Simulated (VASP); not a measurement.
Calculation: LDA (Ceperley-Alder, Perdew-Zunger), VASP's LDA PAW potentials (set 64) (plane waves; VASP).

VASP input:

**INCAR**
```
# general
SYSTEM   =  CuI
PREC     =  Accurate
ENCUT    =  500
LREAL    =  .FALSE.
LASPH    =  .TRUE.

# electronic loop
EDIFF    =  1E-6
NELM     =  100
ALGO     =  Normal
LMAXMIX  =  4

# smearing
ISMEAR   =  0
SIGMA    =  0.05

# ions
IBRION   =  2
NSW      =  40
ISIF     =  3
EDIFFG   =  -0.02
PSTRESS  =  200

# output
LWAVE    =  .FALSE.
LCHARG   =  .FALSE.
```

KPOINTS:
```
kpoints
0
Gamma
  8 8 8
0 0 0
```

**POSCAR**
```
CuI
1.0
  0.0000000000   2.7356655660   2.7356655660
  2.7356655660   0.0000000000   2.7356655660
  2.7356655660   2.7356655660   0.0000000000
Cu I
1 1
Cartesian
  2.7356655660   2.7356655660   5.4713311320
  1.3678327830   1.3678327830   1.3678327830
```

POTCAR, in this order: Cu I (LDA.64 set). Program: vasp_std.

Output of the run:

File OSZICAR:
```
       N       E                     dE             d eps       ncg     rms          rms(c)
DAV:   1     0.106741027031E+03    0.10674E+03   -0.82654E+03   754   0.161E+03
DAV:   2     0.705998477499E+00   -0.10604E+03   -0.99790E+02   764   0.281E+02
DAV:   3    -0.681357083323E+01   -0.75196E+01   -0.74168E+01  1032   0.855E+01
DAV:   4    -0.703712501703E+01   -0.22355E+00   -0.22345E+00   916   0.129E+01
DAV:   5    -0.704284758732E+01   -0.57226E-02   -0.57225E-02  1090   0.209E+00    0.857E+00
DAV:   6    -0.685360517225E+01    0.18924E+00   -0.70265E+00   784   0.911E+01    0.546E+00
DAV:   7    -0.652935543835E+01    0.32425E+00   -0.16462E+00   884   0.534E+01    0.295E+00
DAV:   8    -0.652016249254E+01    0.91929E-02   -0.90455E-02  1148   0.538E+00    0.651E-01
DAV:   9    -0.651262465487E+01    0.75378E-02   -0.29217E-02   900   0.642E+00    0.230E-01
DAV:  10    -0.651277163459E+01   -0.14698E-03   -0.14430E-03   829   0.370E-01    0.152E-01
DAV:  11    -0.651269056421E+01    0.81070E-04   -0.79861E-04  1023   0.110E+00    0.397E-02
DAV:  12    -0.651267986622E+01    0.10698E-04   -0.10381E-04  1099   0.267E-01    0.317E-02
DAV:  13    -0.651268003481E+01   -0.16859E-06   -0.29799E-06   722   0.146E-02
   1 F= -.14012971E+01 E0= -.14012971E+01  d E =-.140130E+01
       N       E                     dE             d eps       ncg     rms          rms(c)
DAV:   1    -0.654417344732E+01   -0.31494E-01   -0.10669E-01   794   0.939E+00    0.638E-01
DAV:   2    -0.654023142955E+01    0.39420E-02   -0.61565E-02   844   0.961E+00    0.270E-01
DAV:   3    -0.653780777299E+01    0.24237E-02   -0.12652E-02   819   0.447E+00    0.116E-01
DAV:   4    -0.653756179227E+01    0.24598E-03   -0.74244E-04   961   0.356E-01    0.340E-02
DAV:   5    -0.653755088098E+01    0.10911E-04   -0.26578E-05  1153   0.147E-01    0.245E-02
DAV:   6    -0.653754497493E+01    0.59060E-05   -0.65418E-06  1115   0.467E-02    0.435E-03
DAV:   7    -0.653754488421E+01    0.90722E-07   -0.69514E-07   453   0.280E-02
   2 F= -.14007964E+01 E0= -.14007964E+01  d E =0.500719E-03
       N       E                     dE             d eps       ncg     rms          rms(c)
DAV:   1    -0.652124883449E+01    0.16296E-01   -0.77914E-02   789   0.802E+00    0.553E-01
DAV:   2    -0.651848442440E+01    0.27644E-02   -0.47542E-02   824   0.828E+00    0.243E-01
DAV:   3    -0.651654101346E+01    0.19434E-02   -0.98175E-03   809   0.401E+00    0.951E-02
DAV:   4    -0.651636965356E+01    0.17136E-03   -0.53125E-04   874   0.224E-01    0.315E-02
DAV:   5    -0.651635899188E+01    0.10662E-04   -0.27307E-05  1041   0.179E-01    0.220E-02
DAV:   6    -0.651635505634E+01    0.39355E-05   -0.66960E-06  1141   0.325E-02    0.580E-03
DAV:   7    -0.651635476087E+01    0.29547E-06   -0.55528E-07   392   0.366E-02
   3 F= -.14012803E+01 E0= -.14012803E+01  d E =0.167337E-04
       N       E                     dE             d eps       ncg     rms          rms(c)
DAV:   1    -0.651495857879E+01    0.13965E-02   -0.33835E-04   809   0.527E-01    0.362E-02
DAV:   2    -0.651494637312E+01    0.12206E-04   -0.19624E-04   849   0.537E-01    0.155E-02
DAV:   3    -0.651493844975E+01    0.79234E-05   -0.40575E-05   829   0.256E-01    0.658E-03
DAV:   4    -0.651493766424E+01    0.78550E-06   -0.22525E-06   572   0.174E-02
   4 F= -.14012888E+01 E0= -.14012888E+01  d E =0.822625E-05
```

### OUTCAR
```
------------------------ aborting loop because EDIFF is reached ----------------------------------------
  FORCE on cell =-STRESS in cart. coord.  units (eV):
  Direction    XX          YY          ZZ          XY          YZ          ZX
  --------------------------------------------------------------------------------------
  Total        5.0841082      5.0841082      5.0841082      0.0000000      0.0000000      0.0000000
  in kB      198.8446367    198.8446367    198.8446367      0.0000000      0.0000000      0.0000000
  external PRESSURE =      -1.1553633 kB  Pullay stress =     200.0000000 kB
  volume of cell :       40.96
      direct lattice vectors                 reciprocal lattice vectors
    -0.000000000  2.736069743  2.736069743    -0.182743880  0.182743880  0.182743880
     2.736069743  0.000000000  2.736069743     0.182743880 -0.182743880  0.182743880
     2.736069743  2.736069743 -0.000000000     0.182743880  0.182743880 -0.182743880
  FREE ENERGIE OF THE ION-ELECTRON SYSTEM (eV)
  ---------------------------------------------------
  free  energy   TOTEN  =        -6.5149376642 eV

  energy  without entropy=       -6.5149376642  energy(sigma->0) =       -6.51493766
  enthalpy is  TOTEN    =        -1.4012888482 eV   P V=        5.1136488161

 reached required accuracy - stopping structural energy minimisation
```
(Selected blocks of OUTCAR.)

**CONTCAR**
```
CuI
   1.00000000000000
    -0.0000000000000000    2.7360697428285996    2.7360697428285996
     2.7360697428285996    0.0000000000000000    2.7360697428285996
     2.7360697428285996    2.7360697428285996   -0.0000000000000000
  Cu              I
     1     1
Direct
     0.0000000000000000    0.0000000000000000    0.0000000000000000
     0.2500000000000000    0.2500000000000000    0.2500000000000000
```

The compound is CuI in the zinc blende structure. This run relaxes it under an external pressure of 20 GPa, where the cell is hypothetical: real CuI leaves zinc blende for denser phases at lower pressure. Symmetry was kept, so distortions that lower it aren't found.
